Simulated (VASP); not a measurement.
# Cu2BrF (R-3m) in VASP: further runs

Cu2BrF is run at these levels: PBEsol; tasks: single point, relaxation of cell and atoms.

Program: VASP 6.6.1. These are calculated values, not measurements. Logs are shortened: lines on timing, memory, paths and dates and some standing lists are left out, and cuts for length are marked.

**1. The cell of the first run**

Symmetry: R-3m, No. 166, trigonal system. Conventional cell: a = 3.706 Å, b = 3.706 Å, c = 14.129 Å, α = 90.00°, β = 90.00°, γ = 120.00°. Cu (site symmetry 3m) has 3 F at 2.30 Å and 3 Br at 2.62 Å and 3 Cu at 2.72 Å within 3.0 Å. Within 3.5 Å of Br (site symmetry -3m) lie 8 Cu at 2.62 to 3.19 Å and 6 F at 3.18 Å. Within 3.0 Å of F (site symmetry -3m) lie 6 Cu at 2.30 Å.

**2. Single point, PBEsol**

The input, INCAR:

```
SYSTEM = Cu2BrF
PREC = Accurate
ENCUT = 520
EDIFF = 1E-6
ISMEAR = 0
SIGMA = 0.03
LREAL = .False.
LASPH = .True.
NELM = 60
ALGO = Normal
ISIF = 2
LWAVE = .False.
LCHARG = .False.
GGA = PS
NBANDS = 26
```

The input, KPOINTS:

```
Automatic mesh
0
Gamma
  8 8 8
  0 0 0
```

The input, POSCAR:

```
Cu2BrF
1.0
    1.8529171273      1.0697822022      4.7096298890
   -1.8529171273      1.0697822022      4.7096298890
    0.0000000000     -2.1395644045      4.7096298890
Cu Br F
2 1 1
Direct
    0.2739032947      0.2739032947      0.2739032947
    0.7260967053      0.7260967053      0.7260967053
    0.5000000000      0.5000000000      0.5000000000
    0.0000000000      0.0000000000      0.0000000000
```

Potentials or basis: VASP PAW PBE potentials, release 64 (Cu, Br, F).

Command:

```
$ cat potpaw_PBE.64/Cu/POTCAR potpaw_PBE.64/Br/POTCAR potpaw_PBE.64/F/POTCAR > POTCAR
$ mpirun -np 1 vasp_std > vasp.out
```

OUTCAR:

```text
SYSTEM = Cu2BrF
   PREC = Accurate
   ENCUT = 520
   EDIFF = 1E-6
   ISMEAR = 0
   LREAL = .False.
   LASPH = .True.
   NELM = 60
   ISIF = 2
   GGA = PS

 ion  position               nearest neighbor table
   1  0.274  0.274  0.274-   4 2.30   4 2.30   4 2.30   3 2.62   3 2.62   3 2.62   2 2.72   2 2.72
                             2 2.72
   2  0.726  0.726  0.726-   4 2.30   4 2.30   4 2.30   3 2.62   3 2.62   3 2.62   1 2.72   1 2.72
                             1 2.72
   3  0.500  0.500  0.500-   1 2.62   1 2.62   2 2.62   2 2.62   1 2.62   2 2.62
   4  0.000  0.000  0.000-   2 2.30   2 2.30   1 2.30   1 2.30   2 2.30   1 2.30

  LATTYP: Found a trigonal (rhomboedric) cell.
 ALAT       =     5.1728473332
 COS(alpha) =     0.7433846302

  Lattice vectors:

 A1 = (   1.8529171273,   1.0697822022,   4.7096298890)
 A2 = (  -1.8529171273,   1.0697822022,   4.7096298890)
 A3 = (   0.0000000000,  -2.1395644045,   4.7096298890)

Analysis of symmetry for initial positions (statically):
=====================================================================
 Subroutine PRICEL returns:
 Original cell was already a primitive cell.

 Routine SETGRP: Setting up the symmetry group for a
 trigonal (rhombohedral) supercell.

 Subroutine GETGRP returns: Found 12 space group operations
 (whereof 12 operations were pure point group operations)
 out of a pool of 12 trial point group operations.

The static configuration has the point symmetry D_3d.

Analysis of symmetry for dynamics (positions and initial velocities):
=====================================================================
 Subroutine PRICEL returns:
 Original cell was already a primitive cell.

 Routine SETGRP: Setting up the symmetry group for a
 trigonal (rhombohedral) supercell.

 Subroutine GETGRP returns: Found 12 space group operations
 (whereof 12 operations were pure point group operations)
 out of a pool of 12 trial point group operations.

The dynamic configuration has the point symmetry D_3d.

 Subroutine INISYM returns: Found 12 space group operations
 (whereof 12 operations are pure point group operations),
 and found     1 'primitive' translations

----------------------------------------------------------------------------------------

                                     Primitive cell

  volume of cell :      56.0131

  direct lattice vectors                    reciprocal lattice vectors
     1.852917127  1.069782202  4.709629889     0.269844772  0.155794952  0.070776970
    -1.852917127  1.069782202  4.709629889    -0.269844772  0.155794952  0.070776970
     0.000000000 -2.139564405  4.709629889     0.000000000 -0.311589904  0.070776970

  length of vectors
     5.172847333  5.172847333  5.172847333     0.319527225  0.319527225  0.319527225

  position of ions in fractional coordinates (direct lattice)
     0.273903295  0.273903295  0.273903295
     0.726096705  0.726096705  0.726096705
     0.500000000  0.500000000  0.500000000
     0.000000000  0.000000000  0.000000000

  ion indices of the primitive-cell ions
   primitive index   ion index
                 1           1
                 2           2
                 3           3
                 4           4

----------------------------------------------------------------------------------------

 KPOINTS: Automatic mesh

Automatic generation of k-mesh.
 Grid dimensions read from file:
 generate k-points for:    8    8    8

 Generating k-lattice:

  Cartesian coordinates                     Fractional coordinates (reciprocal lattice)
     0.033730597  0.019474369  0.008847121     0.125000000  0.000000000  0.000000000
    -0.033730597  0.019474369  0.008847121     0.000000000  0.125000000  0.000000000
     0.000000000 -0.038948738  0.008847121     0.000000000  0.000000000  0.125000000

  Length of vectors
     0.039940903  0.039940903  0.039940903

  Shift w.r.t. Gamma in fractional coordinates (k-lattice)
     0.000000000  0.000000000  0.000000000

 Subroutine IBZKPT returns following result:
 ===========================================

 Found     65 irreducible k-points:

 Following reciprocal coordinates:
            Coordinates               Weight
  0.000000  0.000000  0.000000      1.000000
  0.125000  0.000000  0.000000      6.000000
  0.250000  0.000000  0.000000      6.000000
  0.375000  0.000000  0.000000      6.000000
  0.500000  0.000000  0.000000      3.000000
  0.125000  0.125000  0.000000      6.000000
[... 16 lines left out ...]
  0.250000  0.125000  0.125000      6.000000
  0.375000  0.125000  0.125000      6.000000
 [... further k-points ...]
   k-points           NKPTS =     65   k-points in BZ     NKDIM =     65   number of bands    NBANDS=     26
   number of dos      NEDOS =    301   number of ions     NIONS =      4
   total plane-waves  NPLWV =  64000
   dimension x,y,z NGX =    40 NGY =   40 NGZ =   40
   dimension x,y,z NGXF=    80 NGYF=   80 NGZF=   80
   ions per type =               2   1   1
   NGX,Y,Z   is equivalent  to a cutoff of  12.86, 12.86, 12.86 a.u.
   NGXF,Y,Z  is equivalent  to a cutoff of  25.71, 25.71, 25.71 a.u.
 SYSTEM =  Cu2BrF
   PREC   = accura    normal or accurate (medium, high low for compatibility)
   ISTART =      0    job   : 0-new  1-cont  2-samecut
   ICHARG =      2    charge: 1-file 2-atom 10-const
   ISPIN  =      1    spin polarized calculation?
   LNONCOLLINEAR =      F non collinear calculations
   LSORBIT =      F    spin-orbit coupling
   LASPH  =      T    aspherical Exc in radial PAW
   ENCUT  =  520.0 eV  38.22 Ry    6.18 a.u.   9.62  9.62  9.62*2*pi/ulx,y,z
   NELM   =     60;   NELMIN=  2; NELMDL= -5     # of ELM steps
   EDIFF  = 0.1E-05   stopping-criterion for ELM
   LREAL  =      F    real-space projection
   EDIFFG = 0.1E-04   stopping-criterion for IOM
   NSW    =      0    number of steps for IOM
   IBRION =     -1    ionic relax: 0-MD 1-quasi-New 2-CG
   NFREE  =      0    steps in history (QN), initial steepest desc. (CG)
   ISIF   =      2    stress and relaxation
   ISYM   =      2    0-nonsym 1-usesym 2-fastsym
   POTIM  = 0.5000    time-step for ionic-motion
   TEBEG  =    0.0;   TEEND  =   0.0 temperature during run
   PSTRESS=    0.0 pullay stress
   NELECT =      36.0000    total number of electrons
   NUPDOWN=      -1.0000    fix difference up-down
   EMIN   =  10.00;   EMAX   =-10.00  energy-range for DOS
   EFERMI =   0.00;   METHOD = LEGACY
   ISMEAR =     0;   SIGMA  =   0.03  broadening in eV -4-tet -1-fermi 0-gaus
   EFERMI_NEDOS =   21; number of points for ismear=-14 and -15
   IALGO  =     38    algorithm
   IMIX   =      4    mixing-type and parameters
     AMIX     =   0.40;   BMIX     =  1.00
     AMIX_MAG =   1.60;   BMIX_MAG =  1.00
  volume/ion in A,a.u.               =      14.00        94.50
  Fermi-wavevector in a.u.,A,eV,Ry     =   1.412795  2.669796 27.157095  1.995990
  Thomas-Fermi vector in A             =   2.534507
   LORBIT       =      0    0 simple, 1 ext, 2 COOP (PROOUT), +10 PAW based schemes
   GGA     = PS    functional components
   LHFCALC =     F    Hartree Fock is set to
   AEXX    =    0.0000 exact exchange contribution
   IVDW    =     0    specifies the selected vdW correction
   LEPSILON=     F    determine dielectric tensor
   LRPA    =     F    only Hartree local field effects (RPA)
 non-spin polarized calculation
 Gauss-broadening in eV      SIGMA  =   0.03
  energy-cutoff  :      520.00
  volume of cell :       56.01
 maximum number of plane-waves:      1528
 NGX is ok and might be reduce to    40
   NGX = 19   NGY = 19   NGZ = 19

 number of electron      36.0000007 magnetization

 Free energy of the ion-electron system (eV)
  ---------------------------------------------------
  ext. energy  EPLUGINS =         0.00000000
  ---------------------------------------------------
  free energy    TOTEN  =       -14.08419238 eV

  energy without entropy =      -14.08340274  energy(sigma->0) =      -14.08379756

 E-fermi :   5.1842     XC(G=0): -11.3613

 val. band max:        5.1821954033   @ k =   0.1250   0.1250   0.1250
 cond. band min:       5.1852386386   @ k =   0.5000   0.2500   0.2500
 fundamental gap:      0.0030432352
 Fermi energy:         5.1842200416

 k-point     1 :       0.0000    0.0000    0.0000
  band No.  band energies     occupation
      1     -18.3858      2.00000
      2     -11.2241      2.00000
      3      -1.6420      2.00000
      4      -0.7835      2.00000
      5      -0.7835      2.00000
      6       1.9011      2.00000
[... 18 lines left out ...]
     25      15.4478      0.00000
     26      17.6622      0.00000

 k-point     2 :       0.1250    0.0000    0.0000
  band No.  band energies     occupation
      1     -18.3734      2.00000
      2     -11.1605      2.00000
      3      -1.5061      2.00000
      4      -0.8585      2.00000
      5      -0.7692      2.00000
      6       1.2107      2.00000
[... 18 lines left out ...]
     25      15.2420      0.00000
     26      17.4015      0.00000

 k-point     3 :       0.2500    0.0000    0.0000
  band No.  band energies     occupation
      1     -18.3436      2.00000
      2     -10.9960      2.00000
      3      -1.2928      2.00000
      4      -0.9036      2.00000
      5      -0.7338      2.00000
      6       0.0925      2.00000
[... 18 lines left out ...]
     25      15.4550      0.00000
     26      15.7776      0.00000

 k-point     4 :       0.3750    0.0000    0.0000
  band No.  band energies     occupation
      1     -18.3140      2.00000
      2     -10.8133      2.00000
      3      -1.4299      2.00000
      4      -0.7630      2.00000
      5      -0.6963      2.00000
      6      -0.4877      2.00000
[... 18 lines left out ...]
     25      15.6371      0.00000
     26      16.8246      0.00000

 k-point     5 :       0.5000    0.0000    0.0000
  band No.  band energies     occupation
      1     -18.3019      2.00000
      2     -10.7315      2.00000
      3      -1.5112      2.00000
      4      -1.0926      2.00000
      5      -0.6800      2.00000
      6      -0.0834      2.00000
[... 18 lines left out ...]
     25      16.3391      0.00000
     26      18.1754      0.00000

 k-point     6 :       0.1250    0.1250    0.0000
  band No.  band energies     occupation
      1     -18.3729      2.00000
      2     -11.1612      2.00000
      3      -1.5101      2.00000
      4      -0.8244      2.00000
      5      -0.7766      2.00000
      6       1.0167      2.00000
[... 427 lines left out ...]
 k-point    21 :       0.5000    0.5000    0.0000
  band No.  band energies     occupation
      1     -18.3007      2.00000
      2     -10.6910      2.00000
      3      -2.5089      2.00000
      4      -1.3885      2.00000
      5      -0.7384      2.00000
      6       0.8945      2.00000
[... 18 lines left out ...]
     25      15.4296      0.00000
     26      18.2035      0.00000

 k-point    22 :       0.1250    0.1250    0.1250
  band No.  band energies     occupation
      1     -18.3841      2.00000
      2     -11.2287      2.00000
      3      -1.5802      2.00000
      4      -0.7681      2.00000
      5      -0.7681      2.00000
      6       1.5001      2.00000
[... 18 lines left out ...]
     25      15.4344      0.00000
     26      17.5247      0.00000

 k-point    23 :       0.2500    0.1250    0.1250
  band No.  band energies     occupation
      1     -18.3708      2.00000
      2     -11.1656      2.00000
      3      -1.5101      2.00000
      4      -0.7601      2.00000
      5      -0.7370      2.00000
      6       0.8965      2.00000
[... 18 lines left out ...]
     25      15.0563      0.00000
     26      16.4746      0.00000

 k-point    24 :       0.3750    0.1250    0.1250
  band No.  band energies     occupation
      1     -18.3414      2.00000
      2     -10.9966      2.00000
      3      -1.5909      2.00000
      4      -0.7003      2.00000
      5      -0.5483      2.00000
      6      -0.0055      2.00000
[... 18 lines left out ...]
     25      15.4327      0.00000
     26      15.7459      0.00000

 [... further k-points ...]

------------------------ aborting loop because EDIFF is reached ----------------------------------------

  FORCE on cell =-STRESS in cart. coord.  units (eV):
  Direction    XX          YY          ZZ          XY          YZ          ZX
  --------------------------------------------------------------------------------------
  -------------------------------------------------------------------------------------
  Total        0.0292539      0.0292539     -0.0003808      0.0000000      0.0000000      0.0000000
  in kB        0.8367683      0.8367683     -0.0108927      0.0000000      0.0000000      0.0000000
  external PRESSURE =       0.5542146 kB  Pullay stress =       0.0000000 kB

 VOLUME and BASIS-vectors are now :
 -----------------------------------------------------------------------------
  energy-cutoff  :      520.00
  volume of cell :       56.01
      direct lattice vectors                 reciprocal lattice vectors
     1.852917127  1.069782202  4.709629889     0.269844772  0.155794952  0.070776970
    -1.852917127  1.069782202  4.709629889    -0.269844772  0.155794952  0.070776970
     0.000000000 -2.139564405  4.709629889     0.000000000 -0.311589904  0.070776970

 POSITION                                       TOTAL-FORCE (eV/Angst)
 -----------------------------------------------------------------------------------
      0.00000     -0.00000      3.86995         0.000000      0.000000     -0.005179
      0.00000     -0.00000     10.25894         0.000000     -0.000000      0.005179
      0.00000     -0.00000      7.06444        -0.000000      0.000000     -0.000000
      0.00000      0.00000      0.00000         0.000000      0.000000     -0.000000
 -----------------------------------------------------------------------------------
    total drift:                                0.000000     -0.000000      0.000000

  FREE ENERGIE OF THE ION-ELECTRON SYSTEM (eV)
  ---------------------------------------------------
  free  energy   TOTEN  =       -14.0841923817 eV

  energy  without entropy=      -14.0834027361  energy(sigma->0) =      -14.08379756
```

It took 96 s on 1 thread of Intel Xeon 6975P-C (Granite Rapids), shared host; peak memory 0.29 GiB.

What came out:

```yaml
Free_energy: -14.0842 eV
Pressure: 0.1 GPa
Largest_force: 0.005 eV/Å
Band_gap_on_the_k_mesh: zero (bands 18 and 19 overlap by 0.21 eV)
```

Forces in eV/Å, atoms in the order of the input:
```
Cu   0.000  0.000 -0.005
Cu   0.000  0.000  0.005
Br   0.000  0.000  0.000
F    0.000  0.000  0.000
```

Stress tensor (GPa, compression positive):
```
0.08 0.00 0.00
0.00 0.08 0.00
0.00 0.00 0.00
```

Caveat: semilocal functionals underestimate gaps, and a narrow one can read as zero; the PAW data sets were made with another functional, which shifts forces and pressure a little. With open d or f shells a metallic result of PBEsol can be an artefact of self-interaction; +U or a hybrid may open a gap.

**3. Relaxation of cell and atoms, PBEsol**

This run uses another cell than the first one, of 16.16 Å³/atom.

The input, INCAR:

```
PREC     = Accurate       # precision mode
ENCUT    = 600            # plane-wave cutoff, eV
EDIFF    = 1E-6           # SCF threshold, eV
ISMEAR   = 0              # smearing method
SIGMA    = 0.03           # smearing width, eV
LREAL    = F              # projectors in reciprocal space
LASPH    = T              # aspherical terms in the spheres
NELM     = 60             # most SCF steps
ALGO     = Normal         # electronic algorithm
ISIF     = 3              # what is computed and relaxed
LWAVE    = F              # write WAVECAR
LCHARG   = F              # write CHGCAR
GGA      = PS             # functional
IBRION   = 2              # ionic algorithm
NSW      = 80             # ionic steps
EDIFFG   = -0.02          # ionic threshold
```

The input, KPOINTS:

```
regular mesh
0
Gamma
  8 8 8
```

The input, POSCAR:

```
Cu2BrF
1.0
    1.7868189618      1.0316204086      5.8431763758
   -1.7868189618      1.0316204086      5.8431763758
    0.0000000000     -2.0632408172      5.8431763758
Cu Br F
2 1 1
Direct
    0.2541929500      0.2541929500      0.2541929500
    0.7458070500      0.7458070500      0.7458070500
    0.5000000000      0.5000000000      0.5000000000
    0.0000000000      0.0000000000      0.0000000000
```

Potentials or basis: VASP PAW PBE potentials, release 64 (Cu, Br, F).

Command:

```
$ cat potpaw_PBE.64/Cu/POTCAR potpaw_PBE.64/Br/POTCAR potpaw_PBE.64/F/POTCAR > POTCAR
$ mpirun -np 1 vasp_std > vasp.out
```

Run time: 39 min. Hardware: 1 thread of Intel Xeon 6975P-C (Granite Rapids), shared host; peak memory 0.47 GiB.

It converged, with:

| Quantity | Value |
| --- | --- |
| Free energy | -14.0935 eV |
| Relaxed volume | 14.05 Å³/atom |
| Relaxed cell | a = 5.215 Å, b = 5.215 Å, c = 5.215 Å, α = 41.46°, β = 41.46°, γ = 41.46° |
| Space group after relaxing (to 0.1 Å) | R-3m (No. 166) |
| Energy gained by relaxing | 89.4 meV/atom |
| Ionic steps | 18 |
| Pressure after relaxing | 0.0 GPa |
| Largest force after relaxing | 0.009 eV/Å |
| Band gap on the k mesh | zero (bands 18 and 19 overlap by 0.21 eV) |

Forces on the atoms (eV/Å):
```
Cu   0.000  0.000 -0.009
Cu   0.000  0.000  0.009
Br   0.000  0.000  0.000
F    0.000  0.000  0.000
```

Stress tensor (GPa, compression positive):
```
 0.11  0.00  0.00
 0.00  0.11  0.00
 0.00  0.00 -0.21
```

The path:
```tsv
step	energy change (eV)	largest force (eV/Å)	pressure (GPa)	volume (Å³)
1	0.0000	0.4062	-5.59	64.63
2	-0.1344	0.5594	-0.42	59.49
3	-0.1407	0.5868	0.30	58.65
4	-0.1364	0.6457	2.65	57.00
5	-0.1418	0.6052	0.98	58.13
6	-0.1874	0.4751	0.90	57.79
7	-0.2745	0.1589	1.16	56.71
8	-0.2715	0.4094	4.58	54.37
9	-0.3034	0.0701	2.39	55.64
10	-0.3133	0.0458	-3.23	59.18
11	-0.3268	0.0596	-1.04	57.61
12	-0.3448	0.0002	-0.84	57.17
13	-0.3542	0.0567	-0.57	56.64
14	-0.3551	0.0774	-0.37	56.42
15	-0.3556	0.0451	0.86	55.68
16	-0.3562	0.0587	0.27	55.97
17	-0.3573	0.0258	0.14	56.08
18	-0.3576	0.0087	0.00	56.18
```

Final structure:
```xyz
4
Lattice="1.8459 1.0658 4.7597 -1.8459 1.0658 4.7597 0.0000 -2.1315 4.7597" Properties=species:S:1:pos:R:3 pbc="T T T"
Cu    0.0000    0.0000    3.9048
Cu    0.0000    0.0000   10.3744
Br    0.0000    0.0000    7.1396
F     0.0000    0.0000    0.0000
```

Levels at points of the mesh, in eV from the Fermi level:
```csv
k point,band 14,band 15,band 16,band 17,band 18,band 19,band 20,band 21,band 22
"(0.00, 0.00, 0.00)",-1.22,-1.22,-0.90,-0.90,0.03,0.03,3.50,6.30,6.30
"(0.50, 0.00, 0.00)",-1.11,-1.00,-0.92,-0.83,-0.23,2.03,4.80,5.19,6.64
"(0.50, 0.50, 0.00)",-1.20,-0.95,-0.95,-0.26,-0.11,1.30,3.56,4.95,7.69
"(0.50, 0.50, 0.50)",-1.15,-0.83,-0.83,-0.21,-0.21,2.17,2.97,8.19,8.19
```

Caveat: semilocal functionals underestimate gaps, and a narrow one can read as zero; a cell axis changed by over 15 % at a fixed basis, so the end point is rough; the PAW data sets were made with another functional, which shifts forces and pressure a little. With open d or f shells a metallic result of PBEsol can be an artefact of self-interaction; +U or a hybrid may open a gap.
